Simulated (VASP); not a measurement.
The input files of a VASP run:

### POSCAR
```
Al3Sc
1
    4.1000000000     0.0000000000     0.0000000000
    0.0000000000     4.1000000000     0.0000000000
    0.0000000000     0.0000000000     4.1000000000
Sc Al
1 3
Direct
  0.0292682927   0.0121951220   0.0000000000
  0.0000000000   0.5000000000   0.5000000000
  0.5000000000   0.0000000000   0.5000000000
  0.5000000000   0.5000000000   0.0000000000
```

### KPOINTS
```
Automatic mesh
0
Gamma
6 6 6
0 0 0
```

### INCAR
```
SYSTEM = Al3Sc
PREC = Accurate
ENCUT = 400
EDIFF = 1E-6
NELM = 100
ALGO = Normal
LREAL = .FALSE.
LASPH = .TRUE.
ISMEAR = 1
SIGMA = 0.1
GGA = PE
LMAXMIX = 4
LWAVE = .FALSE.
LCHARG = .FALSE.
ISIF = 2
IBRION = 2
NSW = 40
EDIFFG = 0.01
```

POTCAR, in this order: Sc_sv Al (PBE.64 set). Program: vasp_std.

The resulting files:

### standard output
```
 POSCAR found type information on POSCAR ScAl
 POSCAR found :  2 types and       4 ions
 Reading from existing POTCAR
 Reading from existing POTCAR
 LDA part: xc-table for (Slater+PW92), standard interpolation
 POSCAR, INCAR and KPOINTS ok, starting setup
 WAVECAR not read
 entering main loop
       N       E                     dE             d eps       ncg     rms          rms(c)
DAV:   1     0.950300834385E+02    0.95030E+02   -0.73565E+03  2240   0.105E+03
DAV:   2    -0.135994517281E+02   -0.10863E+03   -0.10696E+03  2286   0.334E+02
DAV:   3    -0.200710709866E+02   -0.64716E+01   -0.63544E+01  3466   0.631E+01
DAV:   4    -0.201895574516E+02   -0.11849E+00   -0.11673E+00  3188   0.952E+00
DAV:   5    -0.201925285264E+02   -0.29711E-02   -0.29644E-02  3238   0.140E+00    0.882E+00
DAV:   6    -0.192695605466E+02    0.92297E+00   -0.47381E+00  3756   0.251E+01    0.312E+00
DAV:   7    -0.192230803649E+02    0.46480E-01   -0.88236E-02  2760   0.264E+00    0.179E+00
DAV:   8    -0.192013018663E+02    0.21778E-01   -0.33762E-02  3258   0.151E+00    0.206E-01
DAV:   9    -0.192009492694E+02    0.35260E-03   -0.32262E-03  2816   0.445E-01    0.889E-02
DAV:  10    -0.192009067132E+02    0.42556E-04   -0.19716E-04  3342   0.155E-01    0.716E-02
DAV:  11    -0.192009031993E+02    0.35140E-05   -0.39636E-05  3386   0.651E-02    0.198E-02
DAV:  12    -0.192009003848E+02    0.28145E-05   -0.11973E-05  3438   0.384E-02    0.620E-03
DAV:  13    -0.192009002545E+02    0.13031E-06   -0.68896E-07  1768   0.980E-03
   1 F= -.19200900E+02 E0= -.19200304E+02  d E =-.192009E+02
 curvature:   0.00 expect dE= 0.000E+00 dE for cont linesearch  0.000E+00
 trial: gam= 0.00000 g(F)=  0.107E+00 g(S)=  0.000E+00 ort = 0.000E+00 (trialstep = 0.100E+01)
 search vector abs. value=  0.107E+00
 bond charge predicted
       N       E                     dE             d eps       ncg     rms          rms(c)
DAV:   1    -0.192083800221E+02   -0.74796E-02   -0.16428E+01  2728   0.940E+01    0.420E-01
DAV:   2    -0.192696734269E+02   -0.61293E-01   -0.66554E-01  2432   0.784E+00    0.168E-01
DAV:   3    -0.192713753144E+02   -0.17019E-02   -0.27394E-02  3676   0.146E+00    0.109E-01
DAV:   4    -0.192713504069E+02    0.24908E-04   -0.15517E-03  3434   0.437E-01    0.416E-02
DAV:   5    -0.192713367877E+02    0.13619E-04   -0.13496E-04  3664   0.136E-01    0.234E-02
DAV:   6    -0.192713408394E+02   -0.40517E-05   -0.42165E-05  3720   0.817E-02    0.100E-02
DAV:   7    -0.192713402940E+02    0.54539E-06   -0.95804E-06  3332   0.358E-02
   2 F= -.19271340E+02 E0= -.19270885E+02  d E =-.704400E-01
 trial-energy change:   -0.070440  1 .order   -0.070503   -0.107035   -0.033971
 step:   1.4650(harm=  1.4650)  dis= 0.03736  next Energy=   -19.279301 (dE=-0.784E-01)
 bond charge predicted
       N       E                     dE             d eps       ncg     rms          rms(c)
DAV:   1    -0.192656685944E+02    0.56722E-02   -0.35317E+00  2768   0.439E+01    0.201E-01
DAV:   2    -0.192789791236E+02   -0.13311E-01   -0.14428E-01  2598   0.366E+00    0.748E-02
DAV:   3    -0.192792937867E+02   -0.31466E-03   -0.54258E-03  3458   0.629E-01    0.415E-02
DAV:   4    -0.192792949459E+02   -0.11592E-05   -0.19875E-04  3144   0.136E-01    0.149E-02
DAV:   5    -0.192792973024E+02   -0.23565E-05   -0.15527E-05  3294   0.457E-02    0.705E-03
DAV:   6    -0.192792977352E+02   -0.43278E-06   -0.83273E-07  1972   0.117E-02
   3 F= -.19279298E+02 E0= -.19278843E+02  d E =-.783975E-01
 curvature:  -0.73 expect dE=-0.105E-02 dE for cont linesearch -0.350E-06
 trial: gam= 0.01131 g(F)=  0.144E-02 g(S)=  0.000E+00 ort = 0.226E-03 (trialstep = 0.109E+01)
 search vector abs. value=  0.146E-02
 reached required accuracy - stopping structural energy minimisation
```

### OUTCAR
```
------------------------ aborting loop because EDIFF is reached ----------------------------------------
  FORCE on cell =-STRESS in cart. coord.  units (eV):
  Direction    XX          YY          ZZ          XY          YZ          ZX
  --------------------------------------------------------------------------------------
  Total        0.0979397      0.0953728      0.0951925     -0.0071133      0.0000000      0.0000000
  in kB        2.2767636      2.2170900      2.2128991     -0.1653599      0.0000000      0.0000000
  external PRESSURE =       2.2355842 kB  Pullay stress =       0.0000000 kB
  volume of cell :       68.92
      direct lattice vectors                 reciprocal lattice vectors
     4.100000000  0.000000000  0.000000000     0.243902439  0.000000000  0.000000000
     0.000000000  4.100000000  0.000000000     0.000000000  0.243902439  0.000000000
     0.000000000  0.000000000  4.100000000     0.000000000  0.000000000  0.243902439
 POSITION                                       TOTAL-FORCE (eV/Angst)
 -----------------------------------------------------------------------------------
      0.03875      0.01584      0.00000        -0.039323     -0.011697      0.000000
      0.00690      2.06525      2.05000         0.137266     -0.020447      0.000000
      2.08700      0.00279      2.05000        -0.047826      0.058096      0.000000
      2.08736      2.06613      0.00000        -0.050117     -0.025952      0.000000
 -----------------------------------------------------------------------------------
    total drift:                                0.000084      0.000131      0.000001
  FREE ENERGIE OF THE ION-ELECTRON SYSTEM (eV)
  ---------------------------------------------------
  free  energy   TOTEN  =       -19.2792977352 eV

  energy  without entropy=      -19.2779342513  energy(sigma->0) =      -19.27884324

 reached required accuracy - stopping structural energy minimisation
```
(Selected blocks of OUTCAR.)

**Question.** The run ends quietly. Is anything wrong with it?

**Answer.** The cause: EDIFFG is positive, so the stop tests the energy change and not the forces. The run ends without an error. Against the sound run, the energy per atom (σ→0) rises by 0.001 eV/atom; the pressure rises by 0.02 GPa; the largest force increases by 0.132 eV/Å. To mend it, set EDIFFG = -0.01.

The mended run (PBE GGA, plane waves, VASP's PBE PAW potentials (set 64)) converges, and its OSZICAR ends with
```
   5 F= -.19281780E+02 E0= -.19281330E+02  d E =-.248185E-02
```

The compound is Al3Sc in the L1_2 structure. In the starting cell atoms are displaced from their ideal sites.
